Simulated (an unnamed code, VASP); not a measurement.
**ZrS2: VASP beside the unnamed code**

One calculation is typed for both programs; each brings its own data sets. How far apart do they land? The cell is taken from a series of runs on this material, whose earlier steps may have relaxed, scaled, displaced or heated it; both programs get it as it stands.

Main program and level: unnamed code; plane waves, with VASP 6.6.1 beside it; PBE0.

**1. The structure**

The cell holds 3 atoms: 1 Zr and 2 S. Its edges and angles: a = 3.525 Å, b = 3.525 Å, c = 29.500 Å, α = 90.0°, β = 90.0°, γ = 120.0°. Vacuum lies along c.

Structure file:

```
Zr S
1.0
     3.52522    0.00000    0.00000
    -1.76261    3.05293    0.00000
     0.00000    0.00000   29.50000
Zr S
1 2
Direct
  0.33333 0.66667 0.50000
  0.66667 0.33333 0.55312
  0.66667 0.33333 0.44688
```

**2. VASP: single point, PBE0**

A single point takes one fixed geometry, so differences don't come from the geometry; what else differs is listed under the comparison.

Lines of VASP's logs that name or quote its potential files are left out.

The run reads the wave functions of an earlier VASP run, which isn't shown here.

File INCAR:

```
SYSTEM = ZrS2
PREC = Accurate
ENCUT = 400
EDIFF = 1E-06
NELM = 100
ISMEAR = 0
SIGMA = 0.01
LREAL = .FALSE.
ALGO = Normal
LHFCALC = .TRUE.
AEXX = 0.25
GGA = PE
LASPH = .TRUE.
NBANDS = 18
PRECFOCK = Fast
LORBIT = 11
LWAVE = .FALSE.
LCHARG = .FALSE.
KPAR = 4
NCORE = 2
ISIF = 2
LDIPOL = .TRUE.
IDIPOL = 3
DIPOL = 0.5 0.5 0.5
LVHAR = .TRUE.
```

File POSCAR:

```
ZrS2
1.0
    3.5252198876      0.0000000000      0.0000000000
   -1.7626099438      3.0529299766      0.0000000000
    0.0000000000      0.0000000000     29.5000000000
Zr S
1 2
Direct
    0.3333333333      0.6666666667      0.5000000000
    0.6666666667      0.3333333333      0.5531178447
    0.6666666667      0.3333333333      0.4468821553
```

File KPOINTS:

```
Automatic mesh
0
Gamma
6 6 1
0 0 0
```

PAW data sets: Zr_sv and S (PBE family, release 64).

Command:

```sh
mpirun -np 8 vasp_std
```

Numbers of over 12 decimals in the logs are rounded to 6 here.

Output:

```text
[banner, memory and clock lines left out]
running    8 mpi-ranks, on    1 nodes
 distrk:  each k-point on    2 cores,    4 groups
 distr:  one band on    2 cores,    1 groups

 POSCAR found type information on POSCAR ZrS
 POSCAR found :  2 types and       3 ions
 LDA part: xc-table for (Slater+PW92), standard interpolation
 found WAVECAR, reading the header
 POSCAR, INCAR and KPOINTS ok, starting setup
 FFT: planning ... GRIDC
 FFT: planning ... GRID_SOFT
 FFT: planning ... GRID
 reading WAVECAR
 the WAVECAR file was read successfully
 initial charge from wavefunction
 entering main loop
       N       E                     dE             d eps       ncg     rms          rms(c)
DAV:   1    -0.269243360818E+02   -0.26924E+02   -0.77333E-01   312   0.524E+00    0.246E+00
DAV:   2    -0.269031668252E+02    0.21169E-01   -0.68581E-02   288   0.211E+00    0.161E+00
DAV:   3    -0.269007282382E+02    0.24386E-02   -0.39832E-02   328   0.115E+00    0.958E-01
DAV:   4    -0.269017296650E+02   -0.10014E-02   -0.33669E-03   368   0.352E-01    0.547E-01
DAV:   5    -0.269010337981E+02    0.69587E-03   -0.16974E-03   294   0.240E-01    0.262E-01
DAV:   6    -0.269011378036E+02   -0.10401E-03   -0.61391E-04   290   0.122E-01    0.124E-01
DAV:   7    -0.269011260391E+02    0.11764E-04   -0.43631E-05   320   0.470E-02    0.770E-02
DAV:   8    -0.269011335380E+02   -0.74989E-05   -0.39874E-05   330   0.337E-02    0.471E-02
DAV:   9    -0.269011495142E+02   -0.15976E-04   -0.70787E-06   346   0.158E-02    0.236E-02
DAV:  10    -0.269011615333E+02   -0.12019E-04   -0.21166E-06   286   0.978E-03    0.128E-02
DAV:  11    -0.269011706622E+02   -0.91290E-05   -0.13484E-06   278   0.664E-03    0.783E-03
DAV:  12    -0.269011776639E+02   -0.70016E-05   -0.64945E-07   262   0.417E-03    0.545E-03
DAV:  13    -0.269011829140E+02   -0.52501E-05   -0.51878E-07   270   0.332E-03    0.402E-03
DAV:  14    -0.269011868101E+02   -0.38961E-05   -0.37385E-07   254   0.259E-03    0.320E-03
DAV:  15    -0.269011899419E+02   -0.31318E-05   -0.28711E-07   262   0.209E-03    0.273E-03
DAV:  16    -0.269011920014E+02   -0.20594E-05   -0.21767E-07   246   0.177E-03    0.242E-03
DAV:  17    -0.269011935393E+02   -0.15379E-05   -0.17822E-07   254   0.153E-03    0.221E-03
DAV:  18    -0.269011946576E+02   -0.11183E-05   -0.14340E-07   230   0.133E-03    0.204E-03
DAV:  19    -0.269011952582E+02   -0.60061E-06   -0.11405E-07   238   0.116E-03
   1 F= -.26901195E+02 E0= -.26901195E+02  d E =-.109857E-38
```

From OUTCAR (step 2):

```text
ion  position               nearest neighbor table
   1  0.333  0.667  0.500-   2 2.57   3 2.57   2 2.57   3 2.57   2 2.57   3 2.57
   2  0.667  0.333  0.553-   1 2.57   1 2.57   1 2.57
   3  0.667  0.333  0.447-   1 2.57   1 2.57   1 2.57

  LATTYP: Found a hexagonal cell.
 ALAT       =     3.5252198876
 C/A-ratio  =     8.3682723179

 Subroutine GETGRP returns: Found 12 space group operations
 (whereof 12 operations were pure point group operations)

The static configuration has the point symmetry D_3h.

 Found      7 irreducible k-points:

   k-points           NKPTS =      7   k-points in BZ     NKDIM =     36   number of bands    NBANDS=     18

   dimension x,y,z NGX =    24 NGY =   24 NGZ =  192
   dimension x,y,z NGXF=    48 NGYF=   48 NGZF=  384

   ENCUT  =  400.0 eV  29.40 Ry    5.42 a.u.   5.75  5.75 48.11*2*pi/ulx,y,z

   NELECT =      24.0000    total number of electrons

 k-points in reciprocal lattice and weights: Automatic mesh
   0.00000000  0.00000000  0.00000000       0.028
   0.16666667  0.00000000  0.00000000       0.167
   0.33333333  0.00000000  0.00000000       0.167
   0.50000000 -0.00000000  0.00000000       0.083
   0.16666667  0.16666667  0.00000000       0.167
   0.33333333  0.16666667  0.00000000       0.333
   0.33333333  0.33333333  0.00000000       0.056

  exchange ACFDT corr.  =         0.00000000  see jH, gK, PRB 81, 115126

 dipolmoment           0.000000      0.000000      0.000000 electrons x Angstroem

 average (electrostatic) potential at core
       1 -82.8339       2 -90.5291       3 -90.5291

 E-fermi :  -5.4596

 k-point     1 :       0.0000    0.0000    0.0000
  band No.  band energies     occupation
    ...
      8      -7.1297      2.00000
      9      -7.1297      2.00000
     10      -6.0511      2.00000
     11      -6.0511      2.00000
     12      -5.8510      2.00000
     13      -1.2335      0.00000
     14       0.0881      0.00000
     15       0.0881      0.00000
     16       0.3719      0.00000
     17       0.3719      0.00000
    ...

 k-point     2 :       0.1667    0.0000    0.0000
  band No.  band energies     occupation
    ...
      8      -7.9381      2.00000
      9      -7.0715      2.00000
     10      -6.8528      2.00000
     11      -6.5269      2.00000
     12      -5.5598      2.00000
     13      -1.9056      0.00000
     14       0.1444      0.00000
     15       0.2323      0.00000
     16       0.3231      0.00000
     17       0.7795      0.00000
    ...

 k-point     3 :       0.3333    0.0000    0.0000
  band No.  band energies     occupation
    ...
      8      -8.4295      2.00000
      9      -8.2260      2.00000
     10      -7.2523      2.00000
     11      -6.3291      2.00000
     12      -5.8197      2.00000
     13      -2.8861      0.00000
     14       0.3333      0.00000
     15       0.7736      0.00000
     16       0.9379      0.00000
     17       1.8294      0.00000
    ...

  Total        0.9457567      0.9457567     -0.1624010      0.0000000      0.0000000      0.0000000
  in kB        4.7727086      4.7727086     -0.8195477      0.0000000      0.0000000      0.0000000
  external PRESSURE =       2.9086232 kB  Pullay stress =       0.0000000 kB

  energy-cutoff  :      400.00
  volume of cell :      317.49
      direct lattice vectors                 reciprocal lattice vectors
     3.525219888  0.000000000  0.000000000     0.283670248  0.163777094  0.000000000
    -1.762609944  3.052929977  0.000000000     0.000000000  0.327554188  0.000000000
     0.000000000  0.000000000 29.500000000     0.000000000  0.000000000  0.033898305

 POSITION                                       TOTAL-FORCE (eV/Angst)
 -----------------------------------------------------------------------------------
     -0.00000      2.03529     14.75000         0.000000      0.000000      0.000000
      1.76261      1.01764     16.31698         0.000000     -0.000000     -0.023820
      1.76261      1.01764     13.18302         0.000000      0.000000      0.023820
 -----------------------------------------------------------------------------------
    total drift:                                0.000000     -0.000000      0.000000

  FREE ENERGIE OF THE ION-ELECTRON SYSTEM (eV)
  ---------------------------------------------------
  free  energy   TOTEN  =       -26.9011952582 eV

  energy  without entropy=      -26.9011952582  energy(sigma->0) =      -26.90119526

 vacuum level on the upper side and lower side of the slab         2.377         2.377

 total charge
# of ion       s       p       d       tot
------------------------------------------
    1        2.175   6.025   1.437   9.637
    2        1.342   2.418   0.000   3.760
    3        1.342   2.418   0.000   3.760
--------------------------------------------------
tot          4.859  10.860   1.437  17.156

[... 3 further parts left out ...]
```

**3. The unnamed code: single point, PBE0**

The unnamed code runs on its PAW soft_1 files.

The same cell, functional and mesh now go to the unnamed code, which takes its cutoff from its data sets.

File input.yaml:

```yaml
crystal:
  lattice:
    - [3.5252198876, 0.0, 0.0]
    - [-1.7626099438, 3.0529299766, 0.0]
    - [0.0, 0.0, 29.5]
  atoms:
    - { symbol: Zr, position: [0.3333333333, 0.6666666667, 0.5] }
    - { symbol: S, position: [0.6666666667, 0.3333333333, 0.5531178447] }
    - { symbol: S, position: [0.6666666667, 0.3333333333, 0.4468821553] }
  periodic: [true, true, false]
kpoints:
  mp_grid: { grid: [6, 6, 1] }
  band_path:
    path:
      - [0.0, 0.0, 0.0]
      - [0.5, 0.0, 0.0]
      - [0.3333333333, 0.3333333333, 0.0]
      - [0.1333333333, 0.1333333333, 0.0]
      - [0.4, 0.0, 0.0]
      - [0.2, 0.2, 0.0]
    npoints: 1
hamiltonian:
  xc: pbe0
  pseudopotentials: { kind: paw, paw: { folder: soft_1 } }
scf:
  occupations: { method: fixed }
  n_extra_bands: 5
output:
  eigenvalues: true
```

Command:

```sh
dft run input.yaml --threads 4 --pin off --max-ram 17510MiB --backend cpu --events-out ev --progress --plain --runs-dir out
```

Output:

```text
scf.n_extra_bands = 5 over 12 filled bands (N_el = 24.0): the run solves 17 bands
Engine: dft, aarch64-unknown-linux-gnu
Pseudopotentials: kind: paw
Pseudopotential: Zr, paw, valence charge 12, recommended cutoff 420 eV (normal), soft_1/Zr.paw
Pseudopotential: S, paw, valence charge 6, recommended cutoff 420 eV (normal), soft_1/S.paw
Functional definition: PBE0
  parameter a = 0.25
  parameter kappa = 0.804
  parameter beta = 0.066725
  exchange = (1 - a)*pbe_x(kappa = kappa, mu = beta*pi^2/3) + a*exact_x
  correlation = pbe_c(beta = beta)
davidson cushion auto → on  (no smearing: the cushion is to keep the highest requested band from converging to the state above it; pin scf.eigensolver.cushion to override)
Crystal: 3 atoms, lattice volume = 317.486 Å³
Basis set: ecut = 420 eV, 6153 PW (Γ)
Bands: 17, of which v1, the nominal top of the filled ones, is band 12 counted from 1 (11 counted from 0)
Symmetry: 12 space group operations
Space group: P-6m2 (ITA 187), of the structure as read, at distance tolerance 6.8e-5 Å
k-points: 7 of 36 (time reversal used)
Non-local potential: Zr, projectors of the file, l = 0: 3, l = 1: 2, l = 2: 2, l = 3: 1
Non-local potential: S, projectors of the file, l = 0: 2, l = 1: 2, l = 2: 1
PAW form: soft (Blöchl's): semilocal exchange-correlation on the pseudo side does not see the compensation charge
PAW frozen core: Zr, regenerated for the run's functional, and the local potential with it (the file was generated under x = pbe(κ = 0.804, μ = 0.219515), c = pbe(β = 0.066725))
PAW frozen core: S, regenerated for the run's functional, and the local potential with it (the file was generated under x = pbe(κ = 0.804, μ = 0.219515), c = pbe(β = 0.066725))
PAW one-centre angular grid: Zr, 590 points (default); XC on 64 Gauss nodes
PAW one-centre angular grid: S, 110 points (default); XC on 64 Gauss nodes
Initial density: superposition of atomic densities (neutral atoms: chi_scale 0, normalization atom)
Initial wavefunctions: pseudopotential atomic-orbital guess
Functional: x = pbe(κ = 0.804, μ = 0.219515), c = pbe(β = 0.066725), warm-up for x = 0.75 pbe(κ = 0.804, μ = 0.219515) + 0.25 exact, c = pbe(β = 0.066725)
iter 1 solved again at ethr=1.16e-2 eV; its pass at ethr=1.00e-1 eV (dr2=2.78e0 eV) is discarded
SCF iter   1: F=—  HF=-5992.853162 eV  |F-HF|=—  |Δ(HF+E_count)|=         —  Δρ=2.30e-2  dr2=2.77e0  ethr=1.16e-2  ⟨swp⟩=2.7  Hψ=649  notcnv=0
preconditioner: auto → none  [insulator: Δε(μ)=1.697 eV  Ē_g=8.860 eV  n_scr=16 (ndim 8)  ℏωp=8.3 eV  f_vac=0.753]
SCF iter   2: F=—  HF=-5992.360124 eV  |F-HF|=—  |Δ(HF+E_count)|=   4.93e-1  Δρ=1.52e-2  dr2=1.82e0  ethr=1.16e-2  ⟨swp⟩=3.1  Hψ=345  notcnv=0
SCF iter   3: F=—  HF=-5992.175690 eV  |F-HF|=—  |Δ(HF+E_count)|=   1.84e-1  Δρ=8.14e-3  dr2=5.99e-1  ethr=7.57e-3  ⟨swp⟩=3.0  Hψ=310  notcnv=0
SCF iter   4: F=—  HF=-5992.088354 eV  |F-HF|=—  |Δ(HF+E_count)|=   8.73e-2  Δρ=4.14e-3  dr2=9.09e-2  ethr=2.50e-3  ⟨swp⟩=2.0  Hψ=266  notcnv=0
iter 5 solved again at ethr=6.28e-6 eV; its pass at ethr=3.79e-4 eV (dr2=1.51e-3 eV) is discarded
SCF iter   5: F=—  HF=-5992.080389 eV  |F-HF|=—  |Δ(HF+E_count)|=   7.96e-3  Δρ=7.80e-4  dr2=1.88e-3  ethr=6.28e-6  ⟨swp⟩=4.3  Hψ=697  notcnv=0
eigensolver tolerance schedule calibrated: the retry pair's looser diagonalisation under-reported the residual by θ = 0.20 (0.11/decade); ethr = c·dr2/N_el runs at the constant in force after the calibration composes with the one it found (an armed cap, an earlier calibration), c = 8.2e-2
SCF iter   6: F=—  HF=-5992.080366 eV  |F-HF|=—  |Δ(HF+E_count)|=   2.36e-5  Δρ=2.35e-4  dr2=2.98e-4  ethr=6.28e-6  ⟨swp⟩=2.0  Hψ=266  notcnv=0
SCF iter   7: F=-5992.080348 eV  HF=-5992.080349 eV  |F-HF|=7.08e-7  |Δ(HF+E_count)|=   1.68e-5  Δρ=2.99e-5  dr2=2.01e-6  ethr=1.02e-6  ⟨swp⟩=4.0  Hψ=336  notcnv=0
SCF 1 stopped early in 7 iterations: F = -5992.080348 eV  dr2 = 2.01e-6
  greatest PAW one-centre occupation: 0.997 electrons in one spin orbital (limit 2), on the Zr atom at site 0 (counted from 0), in its partial waves of l = 0
Initial density: handed on by an earlier stage of this run
Initial wavefunctions: those handed on with the density
Functional: x = 0.75 pbe(κ = 0.804, μ = 0.219515) + 0.25 exact, c = pbe(β = 0.066725)
Frozen-core exchange: fock
SCF iter   1: F=—  HF=-5995.818858 eV  |F-HF|=—  |Δ(HF+E_count)|=         —  Δρ=4.11e-3  dr2=1.72e-1  ethr=8.37e-8  ⟨swp⟩=11.0  Hψ=850  notcnv=0
preconditioner: auto → none  [insulator: Δε(μ)=2.777 eV  Ē_g=10.629 eV  n_scr=16 (ndim 8)  ℏωp=8.3 eV  f_vac=0.761]
[...]
SCF iter   3: F=—  HF=-5995.792470 eV  |F-HF|=—  |Δ(HF+E_count)|=   1.35e-2  Δρ=6.31e-4  dr2=3.46e-3  ethr=8.37e-8  ⟨swp⟩=6.1  Hψ=578  notcnv=0
SCF iter   4: F=—  HF=-5995.791727 eV  |F-HF|=—  |Δ(HF+E_count)|=   7.43e-4  Δρ=9.02e-5  dr2=1.28e-4  ethr=8.37e-8  ⟨swp⟩=5.3  Hψ=511  notcnv=0
SCF iter   5: F=—  HF=-5995.792458 eV  |F-HF|=—  |Δ(HF+E_count)|=   7.31e-4  Δρ=1.44e-4  dr2=2.15e-4  ethr=6.99e-8  ⟨swp⟩=4.9  Hψ=475  notcnv=0
SCF iter   6: F=-5995.792401 eV  HF=-5995.792413 eV  |F-HF|=1.16e-5  |Δ(HF+E_count)|=   4.57e-5  Δρ=3.22e-5  dr2=1.71e-5  ethr=6.99e-8  ⟨swp⟩=4.1  Hψ=377  notcnv=0
SCF 2 stopped early in 6 iterations: F = -5995.792401 eV  dr2 = 1.71e-5
  greatest PAW one-centre occupation: 0.999 electrons in one spin orbital (limit 2), on the Zr atom at site 0 (counted from 0), in its partial waves of l = 0
hybrid outer 1: dexx = +1.877e-2 eV, tail = 4.61e-5 eV
Frozen-core exchange: fock
SCF iter   1: F=—  HF=-5995.792402 eV  |F-HF|=—  |Δ(HF+E_count)|=         —  Δρ=2.78e-5  dr2=7.16e-6  ethr=9.61e-7  ⟨swp⟩=2.0  Hψ=266  notcnv=0
preconditioner: auto → none  [insulator: Δε(μ)=2.603 eV  Ē_g=10.436 eV  n_scr=16 (ndim 8)  ℏωp=8.3 eV  f_vac=0.762]
SCF iter   2: F=—  HF=-5995.792401 eV  |F-HF|=—  |Δ(HF+E_count)|=   1.14e-6  Δρ=1.01e-5  dr2=1.16e-6  ethr=2.52e-8  ⟨swp⟩=4.0  Hψ=334  notcnv=0
SCF iter   3: F=—  HF=-5995.792402 eV  |F-HF|=—  |Δ(HF+E_count)|=   1.78e-6  Δρ=1.01e-5  dr2=1.19e-6  ethr=2.78e-9  ⟨swp⟩=3.7  Hψ=339  notcnv=0
SCF iter   4: F=—  HF=-5995.792402 eV  |F-HF|=—  |Δ(HF+E_count)|=   1.90e-7  Δρ=4.77e-6  dr2=3.84e-7  ethr=2.78e-9  ⟨swp⟩=2.1  Hψ=267  notcnv=0
iter 5 solved again at ethr=2.09e-11 eV; its pass at ethr=1.17e-9 eV (dr2=5.03e-9 eV) is discarded
SCF iter   5: F=-5995.792402 eV  HF=-5995.792402 eV  |F-HF|=4.05e-9  |Δ(HF+E_count)|=   5.70e-8  Δρ=7.03e-7  dr2=2.37e-8  ethr=2.09e-11  ⟨swp⟩=4.1  Hψ=672  notcnv=0
eigensolver tolerance schedule: the retry pair's looser diagonalisation over-reported the residual by 0.13 of it (diagonalisation noise at 0.13 of the residual, at the tolerance the schedule requests for it); recorded, not acted on — ethr = c·dr2/N_el stays at c = 1.0e-1
SCF 3 converged in 5 iterations: F = -5995.792402 eV  dr2 = 2.37e-8
hybrid outer 2: dexx = +2.162e-6 eV, tail = 5.13e-8 eV, Δε = 8.85e-3 eV (about 3.71e-4 eV left of the loop's levels)
NSCF: frozen V_eff on 6 k-points
hybrid SCF converged: 2 outer / 11 inner (+7 warm-up), last move |dexx| = 2.16e-6 eV, tail = 5.13e-8 eV
Stability not checked: this state was not tested for a lower state beside it, because the functional holds exact exchange (a hybrid, or Hartree-Fock), whose exchange loop this test does not read (fock_operator; see scf.lower_state_search)
Free energy (F): -5995.792402 eV
Frozen-core exchange: fock
Harris-Foulkes:  -5995.792402 eV  (|F-HF|=4.05e-9)
Internal energy: -5995.792402 eV  (E = F + TS)
E sigma→0 (E₀):  -5995.792402 eV
Fermi energy:    -7.992220 eV
--- Per-component energies (eV) ---
  E_band       = -539.990430
  E_kinetic    = 526.851386
  E_local      = -29769.191578  (includes V_loc(G=0)·N_el)
  E_nonlocal   = 140.832268
  E_hartree    = 14534.318734
  E_xc         = -257.352377
  E_vxc        = -270.192241  (∫ρ·V_xc dr)
  E_exx        = -64.025448  (= α·E_x^exact, valence–valence)
  E_paw        = -4195.761455  (= ΣΔE_a)
  E_vpaw       = -108.882437  (= ΣTr[D̂ρ^β])
  E_aug_tail   = -0.000024  (compensation charges beyond the density's cutoff)
  E_ewald      = 13089.093061
  E_core_change = -0.556969  (= ΣΔE_core)
  E_smearing   = -0.000000  (= −TS)
  E_closure    = -0.000000  (closes the sum)
  Σ components = -5995.792402   (vs F -5995.792402, Δ=9.09e-13)
--- Band table (eV; the first three rows and the last of 7) ---
  k-point 0: bands = [... 8 lower, -9.5881, -8.5039, -8.5039, -8.2999, -3.6857, -2.3741, -2.3741, -2.0822, ... 1 higher]
  k-point 1: bands = [... 8 lower, -9.5271, -9.3107, -8.9818, -8.0036, -4.3606, -2.3208, -2.2237, -2.1311, ... 1 higher]
  k-point 2: bands = [... 8 lower, -10.6807, -9.7092, -8.7826, -8.2615, -5.3467, -2.1281, -1.6845, -1.5284, ... 1 higher]
  k-point 6: bands = [... 8 lower, -10.7526, -10.5658, -9.5567, -8.6250, -4.6450, -2.8573, -0.8662, -0.6288, ... 1 higher]
  the weakly bound empty levels are not read free of the cell's end (exact_exchange)
```

The job ended after 59 s (4 threads of Arm Neoverse V1, shared host; peak memory 3.8 GiB).

In the SCF lines HF is the Harris–Foulkes energy and dr2 the Hartree energy of the density residual, in eV; the loop may stop once dr2 is under the threshold and the program's other checks hold. Hψ counts applications of the Hamiltonian.

**4. Side by side**

Known differences besides the potentials themselves: exact exchange at q = 0 is treated differently, which shows on coarse meshes; VASP keeps PBE cores, the unnamed code makes them for the functional; fixed occupations in the unnamed code, narrow Gaussian smearing in VASP; the unnamed code cuts the interaction across the vacuum, VASP repeats the sheet with a dipole correction (LDIPOL); the cutoff is 420 eV in the unnamed code and 400 eV in VASP; VASP takes a coarser grid for exact exchange (PRECFOCK = Fast). Total energies have different zeros and are not compared.

Both answers:

| quantity | unnamed code | VASP | difference |
| --- | --- | --- | --- |
| gap on the k mesh (eV) | 2.605 | 2.623 | -0.018 |

A gap on the mesh is an upper bound, since the band edges may lie between its points. Where the cell holds vacuum, a pressure given here is an average over it and none of the material.

**5. Results**

| Quantity | Value |
| --- | --- |
| difference in gap on the k mesh (single point, PBE0) | -0.018 eV |

**Reading.** The difference in gap on the k mesh is -0.018 eV (single point, PBE0), within the 0.08 eV picked in this series as the mark of a large difference. How closely two codes agree says nothing of how well the functional describes the real material.

[Lines on the potential files, build, host, timing and source positions are cut from VASP's logs without a mark.]

[Logs are printed without paths, hosts, clocks, repeated set-up lines and the standing remarks that a program may print on its own settings, such as how far it seeks lower states.]

[Hosts, paths, dates, database ids (printed as entryN), source tags and the programs' standing remarks are cut or masked in the printed files.]

[VASP runs that did not converge can be left out without a line of their own.]
